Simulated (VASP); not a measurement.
Computed with PBE GGA, VASP's PBE PAW potentials (set 64) (plane waves; VASP).

The input files of a VASP run:

INCAR:
```
# general
SYSTEM   =  Ba(CdP)2
PREC     =  Accurate
ENCUT    =  400   # plane-wave cut-off (eV)
LREAL    =  .False.
LASPH    =  .True.   # aspherical one-centre terms
ICHARG   =  11   # fixed density

# electronic loop
EDIFF    =  1E-6
NELM     =  100   # most electronic steps
ALGO     =  Normal
LMAXMIX  =  4

# smearing
ISMEAR   =  0
SIGMA    =  0.05   # width (eV)

# functional
GGA      =  PE   # PBE

# output
LWAVE    =  .False.
LCHARG   =  .False.
```

File POSCAR:
```
Ba(CdP)2
1
    4.4501914502     0.0000000000     0.0000000000
   -2.2250957251     3.8539789266    -0.0000000000
   -0.0000000000     0.0000000000     7.6020381558
Ba Cd P
1 2 2
Direct
  0.0000000000   0.0000000000   0.0000000000
  0.6666670000   0.3333330000   0.3694553142
  0.3333330000   0.6666670000   0.6305446858
  0.6666670000   0.3333330000   0.7344016212
  0.3333330000   0.6666670000   0.2655983788
```

**KPOINTS**
```
k-points along high-symmetry lines
10
Line-mode
Reciprocal
  0.000000   0.000000   0.000000 ! GAMMA
  0.500000   0.000000   0.000000 ! M

  0.500000   0.000000   0.000000 ! M
  0.333333   0.333333   0.000000 ! K

  0.333333   0.333333   0.000000 ! K
  0.000000   0.000000   0.000000 ! GAMMA

  0.000000   0.000000   0.000000 ! GAMMA
  0.000000   0.000000   0.500000 ! A

  0.000000   0.000000   0.500000 ! A
  0.500000   0.000000   0.500000 ! L

  0.500000   0.000000   0.500000 ! L
  0.333333   0.333333   0.500000 ! H

  0.333333   0.333333   0.500000 ! H
  0.000000   0.000000   0.500000 ! A

  0.500000   0.000000   0.500000 ! L
  0.500000   0.000000   0.000000 ! M

  0.333333   0.333333   0.500000 ! H
  0.333333   0.333333   0.000000 ! K
```

POTCAR, in this order: Ba_sv Cd P (PBE.64 set). Program: vasp_std. Read from the step before: CHGCAR.

The resulting files:

File OSZICAR:
```
       N       E                     dE             d eps       ncg     rms          rms(c)
DAV:   1     0.257838685205E+03    0.25784E+03   -0.18501E+04  4680   0.126E+03
DAV:   2    -0.693735830759E+00   -0.25853E+03   -0.25405E+03  5242   0.321E+02
DAV:   3    -0.159656147716E+02   -0.15272E+02   -0.15036E+02  6092   0.761E+01
DAV:   4    -0.162477265028E+02   -0.28211E+00   -0.28180E+00  6470   0.807E+00
DAV:   5    -0.162519705026E+02   -0.42440E-02   -0.42426E-02  6250   0.845E-01
DAV:   6    -0.162520277081E+02   -0.57206E-04   -0.57202E-04  6538   0.893E-02
DAV:   7    -0.162520284295E+02   -0.72137E-06   -0.72130E-06  5564   0.875E-03
   1 F= -.16252028E+02 E0= -.16252028E+02  d E =-.341236E-11
```

File OUTCAR:
```
 val. band max:        2.9869214468   @ k =   0.0000   0.0000   0.0000

 cond. band min:       3.6781232016   @ k =   0.0000   0.0000   0.5000



 k-point     1 :       0.0000    0.0000    0.0000
  band No.  band energies     occupation
      1     -24.5004      2.00000
      2     -10.0714      2.00000
      3      -9.5891      2.00000
      4      -9.5891      2.00000
      5      -7.4506      2.00000
      6      -6.8435      2.00000
      7      -5.5905      2.00000
      8      -5.5905      2.00000
      9      -5.5803      2.00000
     10      -5.5803      2.00000
     11      -5.2716      2.00000
     12      -5.2716      2.00000
     13      -5.1714      2.00000
     14      -5.0045      2.00000
     15      -5.0045      2.00000
     16      -4.6938      2.00000
     17      -1.1692      2.00000
     18       1.8781      2.00000
     19       1.8782      2.00000
     20       2.9001      2.00000
     21       2.9869      2.00000
     22       2.9869      2.00000
     23       3.6823      0.00000
     24       3.8316      0.00000
     25       5.0675      0.00000
     26       5.8324      0.00000

 k-point     2 :       0.0556    0.0000    0.0000
  band No.  band energies     occupation
      1     -24.4994      2.00000
      2     -10.0642      2.00000
      3      -9.6106      2.00000
      4      -9.5925      2.00000
      5      -7.4271      2.00000
      6      -6.8472      2.00000
      7      -5.5885      2.00000
      8      -5.5872      2.00000
      9      -5.5744      2.00000
     10      -5.5731      2.00000
     11      -5.2764      2.00000
     12      -5.2718      2.00000
     13      -5.1713      2.00000
     14      -5.0120      2.00000
     15      -5.0049      2.00000
     16      -4.6829      2.00000
     17      -1.1338      2.00000
     18       1.6923      2.00000
     19       1.8609      2.00000
     20       2.6421      2.00000
     21       2.8801      2.00000
     22       2.9265      2.00000
     23       3.9228      0.00000
...
```

The density is held fixed in this step, so its total energy and stress have no physical meaning. Unless said otherwise, spin-orbit coupling is left out, though it shifts the bands of the heavy elements here.

The structure comes from a computed database's BaCd2P2 entry (P-3m1); how it stands against other phases isn't given here. It was relaxed first.
